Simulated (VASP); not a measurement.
All values below come from PBE GGA, VASP's PBE PAW potentials (set 64) (plane waves; VASP).

Input for VASP

**KPOINTS**
```
kpoints
0
Gamma
7 7 9
```

INCAR:
```
ISIF  =  2   # forces and stress, cell fixed
ISMEAR  =  -1   # Fermi-Dirac
SIGMA  =  0.1   # width (eV)
LCHARG  =  .FALSE.
SYSTEM  =  CoSn
NELM  =  100   # most electronic steps
LASPH  =  .TRUE.
LMAXMIX  =  4
PREC  =  Accurate
LREAL  =  .FALSE.   # projection in real space or not
EDIFF  =  1E-09   # SCF stop (eV)
GGA  =  PE
ENCUT  =  420
LWAVE  =  .FALSE.
ALGO  =  Normal
```

File POSCAR:
```
CoSn
1
    5.2129900000     0.0000000000     0.0000000000
   -2.6064950000     4.5145820000     0.0000000000
    0.0000000000     0.0000000000     4.1612080000
Co Sn
3 3
Direct
  0.0000000000   0.5000000000   0.0000000000
  0.5000000000   0.0000000000   0.0000000000
  0.5000000000   0.5000000000   0.0000000000
  0.6666670000   0.3333330000   0.5000000000
  0.3333330000   0.6666670000   0.5000000000
  0.0000000000   0.0000000000   0.0000000000
```

POTCAR, in this order: Co Sn_d (PBE.64 set). Program: vasp_std.

Gaps are read on the run's mesh, which can miss a band edge. Unless said otherwise, spin-orbit coupling is left out, though it shifts the bands of the heavy elements here.

Q: Estimate the energy per atom (σ→0), pressure, band gap (on the k-mesh).

A: 
| Property | Result |
|---|---|
| energy per atom (σ→0) | -5.523 eV/atom |
| band gap (on the k-mesh) | none (metal, semimetal or under 0.01 eV) |
| pressure | 6.86 GPa |

**OSZICAR**
```
...
DAV:  12    -0.332019193072E+02   -0.49413E-04   -0.28492E-04  3938   0.129E-01    0.240E-02
DAV:  13    -0.332019240748E+02   -0.47676E-05   -0.33650E-05  4114   0.623E-02    0.920E-03
DAV:  14    -0.332019241701E+02   -0.95308E-07   -0.40820E-06  3989   0.170E-02    0.307E-03
DAV:  15    -0.332019236221E+02    0.54794E-06   -0.70720E-07  3755   0.638E-03    0.976E-04
DAV:  16    -0.332019236910E+02   -0.68887E-07   -0.67799E-08  4156   0.248E-03    0.384E-04
DAV:  17    -0.332019237233E+02   -0.32235E-07   -0.69256E-09  3829   0.706E-04    0.123E-04
DAV:  18    -0.332019237238E+02   -0.49567E-09   -0.75731E-10  2196   0.268E-04
   1 F= -.33201924E+02 E0= -.33135570E+02  d E =-.132708E+00
```

The structure comes from a computed database's CoSn entry; how it stands against other phases isn't given here. The cell was scaled from that entry's and not relaxed at this level, so the pressure is that of a compressed cell. The run is one of a series of settings (EDIFF = 1E-09, ENCUT = 420, KPOINTS 7×7×9 Γ-centred mesh against the base run), some of them coarse on purpose. The run is not spin-polarised, so no magnetic state was tried. The electron count is odd and the run is not spin-polarised, which forces a metal.
